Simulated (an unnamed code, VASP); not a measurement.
# Hf4O (O/Hf(0001)): VASP beside the unnamed code, part 2 of 2

Aim: how closely do two programs agree when they are given the same cell, functional and k mesh? Of the first pair: The structure shown is the start of the unnamed-code relaxation below; VASP solves that cell, so the two are compared at the walk's first step.

VASP 6.6.1 and the unnamed code.

So far. Step 4 (Side by side): The forces differ by 17 meV/Å r.m.s., which is 0.7 % of the r.m.s. force of 2.332 eV/Å (both taken over all components). Where the cell holds vacuum, a pressure given here is an average over it and none of the material.

## 5. The unnamed code: relaxation, PBE

This run makes the geometry at which the two programs are then compared.

The structure compared here is the end of the unnamed-code relaxation.

This is the run of step 2 again, met here at its other cell.

## 6. VASP: single point, PBE, relaxed atoms in a fixed cell, pair 2

The same cell, functional, mesh and smearing now go to VASP, with its own data sets.

INCAR reads:

```
SYSTEM = Hf4O
PREC = Accurate
ENCUT = 520
EDIFF = 1E-06
NELM = 120
ISMEAR = -1
SIGMA = 0.1
LREAL = .FALSE.
ALGO = Normal
GGA = PE
NBANDS = 29
LASPH = .TRUE.
LORBIT = 11
LWAVE = .FALSE.
LCHARG = .FALSE.
ISIF = 2
LDIPOL = .TRUE.
IDIPOL = 3
DIPOL = 0.5 0.5 0.511
LVHAR = .TRUE.
GGA_COMPAT = .FALSE.
NELMDL = -8
KPAR = 4
```

POSCAR reads:

```
Hf4O
1.0
    3.2000000000      0.0000000000      0.0000000000
    1.6000000000      2.7712812921      0.0000000000
    0.0000000000      0.0000000000     27.2080706252
Hf O
4 1
Direct
    0.6666666666      0.6666666666      0.3307842046
    1.0000000000      1.0000000000      0.4238154244
    0.6666666666      0.6666666666      0.5182575255
    1.0000000000      1.0000000000      0.6155746775
    0.3333333333      0.3333333333      0.6496188130
```

KPOINTS reads:

```
Automatic mesh
0
Gamma
12 12 1
0 0 0
```

PAW data sets: Hf_pv and O (PBE family, release 64).

Started as:

```sh
$ mpirun -np 4 vasp_std
```

Numbers of over 12 decimals in the logs are rounded to 6 here.

What it wrote:

```text
[... set-up lines as in an earlier step ...]
 entering main loop
       N       E                     dE             d eps       ncg     rms          rms(c)
DAV:   1     0.207563788127E+03    0.20756E+03   -0.25375E+04  1478   0.134E+03
DAV:   2    -0.339631041565E+02   -0.24153E+03   -0.23564E+03  1355   0.304E+02
DAV:   3    -0.523349038919E+02   -0.18372E+02   -0.17766E+02  1335   0.639E+01
DAV:   4    -0.531890992057E+02   -0.85420E+00   -0.83881E+00  1517   0.130E+01
[...]
DAV:  74    -0.483466896827E+02   -0.20886E-05   -0.31753E-07   659   0.235E-03    0.109E-02
DAV:  75    -0.483466929498E+02   -0.32671E-05   -0.34992E-07   693   0.244E-03    0.727E-03
DAV:  76    -0.483466937811E+02   -0.83133E-06   -0.96761E-08   626   0.171E-03
   1 F= -.48346694E+02 E0= -.48245861E+02  d E =-.201665E+00
```

From OUTCAR (step 6):

```text
  Total        0.3851639      0.3851639     -1.8201543      0.0000000      0.0000000      0.0000000
  in kB        2.5575720      2.5575720    -12.0862188      0.0000000      0.0000000      0.0000000
  external PRESSURE =      -2.3236916 kB  Pullay stress =       0.0000000 kB

 POSITION                                       TOTAL-FORCE (eV/Angst)
 -----------------------------------------------------------------------------------
      3.20000      1.84752      9.00000         0.000000     -0.000000      0.603705
      0.00000      0.00000     11.53120        -0.000000     -0.000000     -0.581499
      3.20000      1.84752     14.10079         0.000000     -0.000000     -0.000008
      0.00000      0.00000     16.74860        -0.000000     -0.000000      0.136378
      1.60000      0.92376     17.67487         0.000000      0.000000     -0.158577
 -----------------------------------------------------------------------------------
    total drift:                                0.000000      0.000000      0.000514

  FREE ENERGIE OF THE ION-ELECTRON SYSTEM (eV)
  ---------------------------------------------------
  free  energy   TOTEN  =       -48.3466937811 eV

  energy  without entropy=      -48.1450288542  energy(sigma->0) =      -48.24586132

[... 2 parts as in an earlier step ...]

[... 1 further part left out ...]
[key lines of the parts left out:]
E-fermi :  -0.6383
```

## 7. Differences

What differs besides the data sets and the points named for the pairs above, as far as they apply: the data sets hold 110 valence electrons in the unnamed code (on its default PAW (the set named soft_2) files) and 46 in VASP. Total energies have different zeros and are not compared.

Both answers:

```
                                   quantity  unnamed  VASP  difference
 work function, lower of the two faces (eV)    4.40  4.41       -0.01
work function, higher of the two faces (eV)    4.41  4.46       -0.05
```

Forces (eV/Å; atoms numbered as in POSCAR):

```csv
atom,"unnamed code x, y, z","VASP x, y, z"
Hf1,"0.000, 0.000, 0.566","0.000, 0.000, 0.604"
Hf2,"0.000, 0.000, -0.565","0.000, 0.000, -0.581"
Hf3,"0.000, 0.000, 0.000","0.000, 0.000, 0.000"
Hf4,"0.000, 0.000, 0.002","0.000, 0.000, 0.136"
O5,"0.000, 0.000, -0.002","0.000, 0.000, -0.159"
```

The forces differ by 54 meV/Å r.m.s., which is 24.3 % of the r.m.s. force of 0.223 eV/Å (both taken over all components). Where the cell holds vacuum, a pressure given here is an average over it and none of the material.

## 8. What the set-up changes

Further runs change the set-up of one program: the unnamed code's method, potentials or start, or VASP's data sets, cutoff or form of LDA. The table gives the unnamed code less VASP for each quantity, since a change that brings one quantity closer may part another.

```csv
run,r.m.s. force difference (meV/Å),"work function, lower of the two faces (eV)","work function, higher of the two faces (eV)"
as above,54,-0.011,-0.047
VASP with the data sets Hf_sv and O,27,-0.0097,-0.041
```

## 9. The unnamed code: relaxation, PBE

This run makes the geometry at which the two programs are then compared. This pair takes another composition, Hf16O, with 17 atoms.

The structure compared here is the end of the unnamed-code relaxation.

input.yaml reads:

```yaml
crystal:
  lattice:
    - [6.4, 0.0, 0.0]
    - [3.2, 5.5425625842, 0.0]
    - [0.0, 0.0, 27.2080706252]
  atoms:
    - { symbol: Hf, position: [0.3333333333, 0.3333333333, 0.3307842046] }
    - { symbol: Hf, position: [0.0, 0.0, 0.4238154244] }
    - { symbol: Hf, position: [0.3333333333, 0.3333333333, 0.5208310629] }
    - { symbol: Hf, position: [0.0, 0.0, 0.6082833594] }
    - { symbol: Hf, position: [0.3333333333, 0.8333333333, 0.3307842046] }
    - { symbol: Hf, position: [0.0, 0.5, 0.4238154244] }
    - { symbol: Hf, position: [0.3333333333, 0.8333333333, 0.5208310629] }
    - { symbol: Hf, position: [0.0, 0.5, 0.6082833594] }
    - { symbol: Hf, position: [0.8333333333, 0.3333333333, 0.3307842046] }
    - { symbol: Hf, position: [0.5, 0.0, 0.4238154244] }
    - { symbol: Hf, position: [0.8333333333, 0.3333333333, 0.5208310629] }
    - { symbol: Hf, position: [0.5, 0.0, 0.6082833594] }
    - { symbol: Hf, position: [0.8333333333, 0.8333333333, 0.3307842046] }
    - { symbol: Hf, position: [0.5, 0.5, 0.4238154244] }
    - { symbol: Hf, position: [0.8333333333, 0.8333333333, 0.5208310629] }
    - { symbol: Hf, position: [0.5, 0.5, 0.6082833594] }
    - { symbol: O, position: [0.1666666667, 0.1666666667, 0.6692157954] }
kpoints:
  mp_grid: { grid: [6, 6, 1] }
hamiltonian:
  xc: pbe
scf:
  occupations: { method: fermi_dirac, width: 0.1 }
  convergence: { dr2_threshold: 1.0e-08 }
efield:
  axis: 3
  dipole_correction: true
  ramp_position: 0.97
  ramp_width: 0.06
relax:
  f_tol: 0.02
  max_steps: 60
  constraints: [{ sites: [0, 1, 4, 5, 8, 9, 12, 13] }]
output:
  dos: { projected: true, e_range: [-8, 4] }
  write_potential: true
  write_density: true
  volumetric_format: npy
  elf: true
```

Started as:

```sh
$ dft run input.yaml --threads 4 --pin off --max-ram 16384MiB --backend cpu --events-out ev --progress --plain --runs-dir out
```

What it wrote:

```text
[...]
Crystal: 17 atoms, lattice volume = 965.136 Å³
Basis set: ecut = 420 eV, 18967 PW (Γ), exchange–correlation on 90×90×384 points (8 copies of the dense FFT grid, shifted against one another)
Bands: 254, of which v1, the nominal top of the filled ones, is band 211 counted from 1 (210 counted from 0)
Symmetry: 6 space group operations
[...]
k-points: 7 of 36 (time reversal used)
[...]
- { symbol: Hf, position: [0.333333, 0.833333, 0.3307842046] }
    - { symbol: Hf, position: [8.326672684688674e-17, 0.500000, 0.4238154244] }
    - { symbol: Hf, position: [0.330399, 0.839203, 0.520181] }
    - { symbol: Hf, position: [0.00136677, 0.497266, 0.611865] }
    - { symbol: Hf, position: [0.833333, 0.333333, 0.3307842046] }
[...]
- { symbol: Hf, position: [0.833333, 0.833333, 0.3307842046] }
    - { symbol: Hf, position: [0.5, 0.500000, 0.4238154244] }
    - { symbol: Hf, position: [0.833333, 0.833333, 0.520588] }
    - { symbol: Hf, position: [0.5, 0.500000, 0.604969] }
    - { symbol: O, position: [0.166667, 0.166667, 0.647122] }
```

Wall time 7 min (4 threads of Arm Neoverse V2, shared host); peak memory 5.4 GiB.

## 10. VASP: single point, PBE, relaxed atoms in a fixed cell, pair 3

The same cell, functional, mesh and smearing now go to VASP, with its own data sets.

INCAR, as its differences from that of step 6:

```diff
@@ -1,2 +1,2 @@
-SYSTEM = Hf4O
+SYSTEM = Hf16O
 PREC = Accurate
@@ -10,3 +10,3 @@
 GGA = PE
-NBANDS = 29
+NBANDS = 102
 LASPH = .TRUE.
@@ -18,3 +18,3 @@
 IDIPOL = 3
-DIPOL = 0.5 0.5 0.511
+DIPOL = 0.5 0.5 0.482
 LVHAR = .TRUE.
```

POSCAR reads:

```
Hf16O
1.0
    6.4000000000      0.0000000000      0.0000000000
    3.2000000000      5.5425625842      0.0000000000
    0.0000000000      0.0000000000     27.2080706252
Hf O
16 1
Direct
    0.3333333334      0.3333333334      0.3307842046
    0.0000000000      0.0000000000      0.4238154244
    0.3303986334      0.3303986334      0.5201814976
    0.0013667678      0.0013667678      0.6118653352
    0.3333333334      0.8333333334      0.3307842046
    0.0000000000      0.5000000000      0.4238154244
    0.3303986334      0.8392027334      0.5201814976
    0.0013667678      0.4972664644      0.6118653352
    0.8333333334      0.3333333334      0.3307842046
    0.5000000000      0.0000000000      0.4238154244
    0.8392027334      0.3303986334      0.5201814976
    0.4972664644      0.0013667678      0.6118653352
    0.8333333334      0.8333333334      0.3307842046
    0.5000000000      0.5000000000      0.4238154244
    0.8333333334      0.8333333334      0.5205877084
    0.5000000000      0.5000000000      0.6049694758
    0.1666666667      0.1666666667      0.6471220945
```

KPOINTS reads:

```
Automatic mesh
0
Gamma
6 6 1
0 0 0
```

Started as:

```sh
$ mpirun -np 4 vasp_std
```

What it wrote:

```text
[banner, memory and clock lines left out]
running    4 mpi-ranks, on    1 nodes
[...]
|                                                                             |
|               ----> ADVICE to this user running VASP <----                  |
|                                                                             |
|     You have a (more or less) 'large supercell' and for larger cells it     |
|     might be more efficient to use real-space projection operators.         |
|     Therefore, try LREAL= Auto in the INCAR file.                           |
|     Mind: For very accurate calculation, you might also keep the            |
|     reciprocal projection scheme (i.e. LREAL=.FALSE.).                      |
|                                                                             |

 LDA part: xc-table for (Slater+PW92), standard interpolation
 POSCAR, INCAR and KPOINTS ok, starting setup
[...]
entering main loop
       N       E                     dE             d eps       ncg     rms          rms(c)
DAV:   1     0.801026177863E+03    0.80103E+03   -0.89918E+04  1868   0.136E+03
DAV:   2    -0.952033896514E+02   -0.89623E+03   -0.87090E+03  1710   0.324E+02
DAV:   3    -0.171666054353E+03   -0.76463E+02   -0.73013E+02  1752   0.647E+01
DAV:   4    -0.176395581837E+03   -0.47295E+01   -0.45707E+01  1968   0.137E+01
[...]
DAV:  70    -0.162245592768E+03   -0.34027E-05   -0.23141E-07   936   0.131E-03    0.200E-03
DAV:  71    -0.162245594311E+03   -0.15429E-05   -0.11266E-07   848   0.927E-04    0.249E-03
DAV:  72    -0.162245595233E+03   -0.92181E-06   -0.78483E-08   896   0.594E-04
   1 F= -.16224560E+03 E0= -.16187684E+03  d E =-.737512E+00
```

From OUTCAR (step 10):

```text
  Total       -5.6287386     -5.6287386     -7.6029097      0.0000000     -0.0000000      0.0000000
  in kB       -9.3440109     -9.3440109    -12.6212419      0.0000000     -0.0000000      0.0000000
  external PRESSURE =     -10.4364212 kB  Pullay stress =       0.0000000 kB

 POSITION                                       TOTAL-FORCE (eV/Angst)
 -----------------------------------------------------------------------------------
      3.20000      1.84752      9.00000         0.025226      0.014564      0.677660
      0.00000      0.00000     11.53120        -0.049972     -0.028851     -0.606731
      3.17183      1.83126     14.15313         0.001649      0.000952      0.019759
      0.01312      0.00758     16.64768         0.081362      0.046974      0.011825
      4.80000      4.61880      9.00000        -0.000000     -0.029128      0.677660
      1.60000      2.77128     11.53120         0.000000      0.057702     -0.606731
      4.80000      4.65133     14.15313        -0.000000     -0.001904      0.019759
      1.60000      2.75613     16.64768         0.000000     -0.093948      0.011825
      6.40000      1.84752      9.00000        -0.025226      0.014564      0.677660
      3.20000      0.00000     11.53120         0.049972     -0.028851     -0.606731
      6.42817      1.83126     14.15313        -0.001649      0.000952      0.019759
      3.18688      0.00758     16.64768        -0.081362      0.046974      0.011825
      8.00000      4.61880      9.00000        -0.000000     -0.000000      0.657370
      4.80000      2.77128     11.53120        -0.000000     -0.000000     -0.792148
[...]
-----------------------------------------------------------------------------------
    total drift:                                0.000000      0.000000      0.000920

  FREE ENERGIE OF THE ION-ELECTRON SYSTEM (eV)
  ---------------------------------------------------
  free  energy   TOTEN  =      -162.2455952328 eV

  energy  without entropy=     -161.5080834909  energy(sigma->0) =     -161.87683936

[... 3 further parts left out ...]
[key lines of the parts left out:]
E-fermi :  -0.6780
```

## 11. Side by side

What differs besides the data sets and the points named for the pairs above, as far as they apply: the data sets hold 422 valence electrons in the unnamed code (on its default PAW (the set named soft_2) files) and 166 in VASP. Total energies have different zeros and are not compared.

The two programs side by side:

```csv
quantity,unnamed code,VASP,difference
"work function, lower of the two faces (eV)",4.08,4.08,-0.01
"work function, higher of the two faces (eV)",4.37,4.37,0.00
```

Forces on 10 of the 17 atoms, those with the largest forces and the largest differences (eV/Å; atoms numbered as in POSCAR):

```csv
atom,"unnamed code x, y, z","VASP x, y, z"
Hf1,"0.025, 0.014, 0.641","0.025, 0.015, 0.678"
Hf2,"-0.050, -0.029, -0.591","-0.050, -0.029, -0.607"
Hf4,"-0.001, 0.000, 0.001","0.081, 0.047, 0.012"
Hf5,"0.000, -0.029, 0.641","0.000, -0.029, 0.678"
Hf9,"-0.025, 0.014, 0.641","-0.025, 0.015, 0.678"
Hf10,"0.050, -0.029, -0.591","0.050, -0.029, -0.607"
Hf12,"0.001, 0.000, 0.001","-0.081, 0.047, 0.012"
Hf13,"0.000, 0.000, 0.620","0.000, 0.000, 0.657"
Hf14,"0.000, 0.000, -0.772","0.000, 0.000, -0.792"
O17,"0.000, 0.000, 0.001","0.000, 0.000, -0.144"
```

The forces differ by 34 meV/Å r.m.s., which is 12.7 % of the r.m.s. force of 0.266 eV/Å (both taken over all components). Where the cell holds vacuum, a pressure given here is an average over it and none of the material.

## 12. Outcome

| Item | Value |
| --- | --- |
| r.m.s. force difference (single point, PBE, start cell, pair 1) | 0.73 % of the r.m.s. force |
| r.m.s. force difference (single point, PBE, relaxed atoms in a fixed cell, pair 2) | 24 % of the r.m.s. force |
| r.m.s. force difference (single point, PBE, relaxed atoms in a fixed cell, pair 3) | 13 % of the r.m.s. force |

In words: The r.m.s. force difference is 24 % of the r.m.s. force (single point, PBE, relaxed atoms in a fixed cell, pair 2), beyond the 3 % picked in this series as the mark of a large difference. The data sets hold unlike numbers of valence electrons (110 in the unnamed code and 46 in VASP and 422 in the unnamed code and 166 in VASP), so part of the differences may come from the potentials. Single point, PBE, relaxed atoms in a fixed cell, pair 2, VASP with the data sets Hf_sv and O: r.m.s. force difference goes from 54 to 27 meV/Å. What causes the difference of the single point, PBE, relaxed atoms in a fixed cell, pair 3 pair stays open here. 1 further pair of this series is not shown here. How closely two codes agree says nothing of how well the functional describes the real material.

[Lines on the potential files, build, host, timing and source positions are cut from VASP's logs without a mark.]

[Logs are printed without paths, hosts, clocks, repeated set-up lines and the standing remarks that a program may print on its own settings, such as how far it seeks lower states.]

[Hosts, paths, dates, database ids (printed as entryN), source tags and the programs' standing remarks are cut or masked in the printed files.]

[VASP runs that did not converge can be left out without a line of their own.]
